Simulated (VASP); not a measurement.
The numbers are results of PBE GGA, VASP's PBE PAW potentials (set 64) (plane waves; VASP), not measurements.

VASP input:

File KPOINTS:
```
Automatic mesh
0
Gamma
7 7 7
0 0 0
```

### INCAR
```
! general
SYSTEM  = ZnTe
PREC    = Accurate
ENCUT   = 400   ! plane-wave cut-off (eV)
LREAL   = .False.
LASPH   = .True.

! electronic loop
EDIFF   = 1E-6
NELM    = 100
ALGO    = Normal
LMAXMIX = 4

! smearing
ISMEAR  = 0
SIGMA   = 0.05

! functional
GGA     = PE   ! PBE

! ions
IBRION  = 2
NSW     = 60
ISIF    = 3   ! ions, shape and volume
EDIFFG  = -0.01   ! ionic stop

! output
LWAVE   = .False.
LCHARG  = .False.
```

POSCAR:
```
ZnTe
1
    0.0000000000     3.0500000000     3.0500000000
    3.0500000000     0.0000000000     3.0500000000
    3.0500000000     3.0500000000     0.0000000000
Zn Te
1 1
Direct
  0.0000000000   0.0000000000   0.0000000000
  0.2500000000   0.2500000000   0.2500000000
```

POTCAR, in this order: Zn Te (PBE.64 set). Program: vasp_std.

Energy and stress use the plane-wave basis of the starting cell. Unless said otherwise, spin-orbit coupling is left out, though it shifts the bands of the heavy elements here.

Task: Estimate the energy per atom (σ→0), volume per atom, band gap (on the k-mesh).

Result: 
```yaml
energy per atom (σ→0): -2.591 eV/atom
band gap (on the k-mesh): 1.08 eV
volume_per_atom: 29.42 Å³/atom
```

### OSZICAR
```
...
DAV:   1    -0.519888018747E+01   -0.17422E-01   -0.22227E-01   630   0.895E+00    0.929E-01
DAV:   2    -0.518443122999E+01    0.14449E-01   -0.61024E-02   615   0.627E+00    0.319E-01
DAV:   3    -0.518265859500E+01    0.17726E-02   -0.16812E-03   576   0.510E-01    0.160E-01
DAV:   4    -0.518216736829E+01    0.49123E-03   -0.48988E-04   605   0.198E-01    0.595E-02
DAV:   5    -0.518214180073E+01    0.25568E-04   -0.37476E-05   651   0.677E-02    0.400E-02
DAV:   6    -0.518213156461E+01    0.10236E-04   -0.16812E-05   540   0.544E-02    0.636E-03
DAV:   7    -0.518213127710E+01    0.28751E-06   -0.17643E-06   358   0.257E-02
   3 F= -.51821313E+01 E0= -.51821313E+01  d E =-.111670E-01
```

The compound is ZnTe in the zinc blende structure. This run relaxes it. Symmetry was kept, so distortions that lower it aren't found.
